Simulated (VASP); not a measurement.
Method: LDA (Ceperley-Alder, Perdew-Zunger), VASP's LDA PAW potentials (set 64) (plane waves; VASP).

VASP input:

### INCAR
```
SYSTEM  =  InSb
PREC  =  Accurate; ENCUT  =  400; LREAL  =  .FALSE.
LASPH  =  .TRUE.
EDIFF  =  1E-6; NELM  =  100; ALGO  =  Normal
LMAXMIX  =  4
ISMEAR  =  1; SIGMA  =  0.1
IBRION  =  2; NSW  =  60; ISIF  =  3
EDIFFG  =  -0.01
LWAVE  =  .FALSE.; LCHARG  =  .FALSE.
```

**POSCAR**
```
InSb
1
    0.0000000000     3.2285132224     3.2285132224
    3.2285132224     0.0000000000     3.2285132224
    3.2285132224     3.2285132224    -0.0000000000
In Sb
1 1
Direct
  0.0000000000   0.0000000000   0.0000000000
  0.2500000000   0.2500000000   0.2500000000
```

KPOINTS:
```
Automatic mesh
0
Gamma
9 9 9
0 0 0
```

POTCAR, in this order: In_d Sb (LDA.64 set). Program: vasp_std.

The run wrote:

OSZICAR:
```
       N       E                     dE             d eps       ncg     rms          rms(c)
DAV:   1     0.103538678447E+03    0.10354E+03   -0.69892E+03   923   0.114E+03
DAV:   2    -0.170545193669E+01   -0.10524E+03   -0.10314E+03   990   0.284E+02
DAV:   3    -0.819143551959E+01   -0.64860E+01   -0.64625E+01  1190   0.808E+01
DAV:   4    -0.836751943785E+01   -0.17608E+00   -0.17604E+00  1120   0.161E+01
DAV:   5    -0.837437592279E+01   -0.68565E-02   -0.68563E-02  1304   0.236E+00    0.440E+00
DAV:   6    -0.824732161157E+01    0.12705E+00   -0.18186E-01  1217   0.754E+00    0.249E+00
DAV:   7    -0.821586147203E+01    0.31460E-01   -0.78960E-02  1182   0.297E+00    0.565E-01
DAV:   8    -0.821413834348E+01    0.17231E-02   -0.74087E-03  1278   0.120E+00    0.335E-01
DAV:   9    -0.821420292951E+01   -0.64586E-04   -0.52093E-04  1025   0.242E-01    0.606E-02
DAV:  10    -0.821420525489E+01   -0.23254E-05   -0.22323E-05  1193   0.468E-02    0.332E-02
DAV:  11    -0.821420971037E+01   -0.44555E-05   -0.87271E-06   985   0.392E-02    0.125E-02
DAV:  12    -0.821420963201E+01    0.78361E-07   -0.38180E-07   540   0.963E-03
   1 F= -.82142096E+01 E0= -.82142245E+01  d E =-.821421E+01
       N       E                     dE             d eps       ncg     rms          rms(c)
DAV:   1    -0.821529234519E+01   -0.10826E-02   -0.26978E-02  1150   0.336E+00    0.204E-01
DAV:   2    -0.821437798779E+01    0.91436E-03   -0.20768E-03  1115   0.106E+00    0.710E-02
DAV:   3    -0.821423395228E+01    0.14404E-03   -0.44014E-04  1210   0.436E-01    0.407E-02
DAV:   4    -0.821423093541E+01    0.30169E-05   -0.13620E-05   935   0.367E-02    0.278E-02
DAV:   5    -0.821422762277E+01    0.33126E-05   -0.25072E-06   965   0.152E-02    0.115E-02
DAV:   6    -0.821422728118E+01    0.34159E-06   -0.47557E-07   460   0.865E-03
   2 F= -.82142273E+01 E0= -.82142407E+01  d E =-.176492E-04
```

File OUTCAR:
```
------------------------ aborting loop because EDIFF is reached ----------------------------------------
  FORCE on cell =-STRESS in cart. coord.  units (eV):
  Direction    XX          YY          ZZ          XY          YZ          ZX
  --------------------------------------------------------------------------------------
  Total        0.0194307      0.0194307      0.0194307      0.0000000      0.0000000      0.0000000
  in kB        0.4637163      0.4637163      0.4637163      0.0000000      0.0000000      0.0000000
  external PRESSURE =       0.4637163 kB  Pullay stress =       0.0000000 kB
  volume of cell :       67.13
      direct lattice vectors                 reciprocal lattice vectors
    -0.000000000  3.225808935  3.225808935    -0.154999881  0.154999881  0.154999881
     3.225808935 -0.000000000  3.225808935     0.154999881 -0.154999881  0.154999881
     3.225808935  3.225808935  0.000000000     0.154999881  0.154999881 -0.154999881
  FREE ENERGIE OF THE ION-ELECTRON SYSTEM (eV)
  ---------------------------------------------------
  free  energy   TOTEN  =        -8.2142272812 eV

  energy  without entropy=       -8.2142674956  energy(sigma->0) =       -8.21424069

 reached required accuracy - stopping structural energy minimisation
```
(Selected blocks of OUTCAR.)

**CONTCAR**
```
InSb
   1.00000000000000
    -0.0000000000000000    3.2258089345180774    3.2258089345180774
     3.2258089345180774   -0.0000000000000000    3.2258089345180774
     3.2258089345180774    3.2258089345180774    0.0000000000000000
  In              Sb
     1     1
Direct
     1.0000000000000000    1.0000000000000000    1.0000000000000000
     0.2500000000000000    0.2500000000000000    0.2500000000000000
```

The compound is InSb in the zinc blende structure. This run relaxes it. Symmetry was kept, so distortions that lower it aren't found. The start is the result of an earlier pass.
